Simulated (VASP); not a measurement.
An input for Quantum ESPRESSO's pw.x (written as the equivalent of a VASP run, and not itself run):

```
&CONTROL
  calculation = 'scf'
  pseudo_dir = './pseudo'
  outdir = './out'
  tprnfor = .true.
  tstress = .true.
/
&SYSTEM
  ibrav = 0
  nat = 4
  ntyp = 2
  ecutwfc = 70
  occupations = 'smearing'
  smearing = 'gaussian'
  degauss = 0.003675
  input_dft = 'pbe'
  noncolin = .true.
  lspinorb = .true.
/
&ELECTRONS
  conv_thr = 7.3e-08
  electron_maxstep = 100
/
ATOMIC_SPECIES
  In 114.818 In.upf
  P 30.974 P.upf
CELL_PARAMETERS angstrom
     4.2038424   -0.0000000    0.0000000
    -2.1019212    3.6406342    0.0000000
     0.0000000    0.0000000    6.9007076
ATOMIC_POSITIONS crystal
  In   0.6666670  0.3333330  0.5000635
  In   0.3333330  0.6666670  0.0000635
  P    0.6666670  0.3333330  0.8749365
  P    0.3333330  0.6666670  0.3749365
K_POINTS automatic
  4 4 4 0 0 0
```

Write the VASP files for the same calculation (PBE+SOC).

Several could match; the one computed here: 
### INCAR
```
SYSTEM = InP
PREC = Accurate
ENCUT = 400
EDIFF = 1E-6
NELM = 100
ALGO = Normal
LREAL = .FALSE.
LASPH = .TRUE.
ISMEAR = 0
SIGMA = 0.05
GGA = PE
LMAXMIX = 4
LWAVE = .TRUE.
LCHARG = .FALSE.
LSORBIT = .TRUE.
MAGMOM = 0 0 0 0 0 0 0 0 0 0 0 0
GGA_COMPAT = .FALSE.
```

KPOINTS:
```
Regular mesh
0
gamma
 4 4 4
```

### POSCAR
```
InP
1
    4.2038424353    -0.0000000000     0.0000000000
   -2.1019212176     3.6406341930     0.0000000000
    0.0000000000     0.0000000000     6.9007076069
In P
2 2
Direct
  0.6666670000   0.3333330000   0.5000634712
  0.3333330000   0.6666670000   0.0000634712
  0.6666670000   0.3333330000   0.8749365288
  0.3333330000   0.6666670000   0.3749365288
```

POTCAR, in this order: In_d P (PBE.64 set). Program: vasp_ncl.

Limits of the translation: the potentials are each code's own (VASP's PAW set, PseudoDojo norm-conserving files, fully relativistic, in pw.x), so ENCUT and ecutwfc are chosen apart and not converted; conv_thr bounds pw.x's estimated SCF error, while EDIFF bounds the energy change between steps.

The structure comes from a computed database's InP entry (P6_3mc); how it stands against other phases isn't given here. It was relaxed first. The k-mesh is coarse (spacing up to 0.43 per Å, 2π included), so the numbers may not be converged in it.
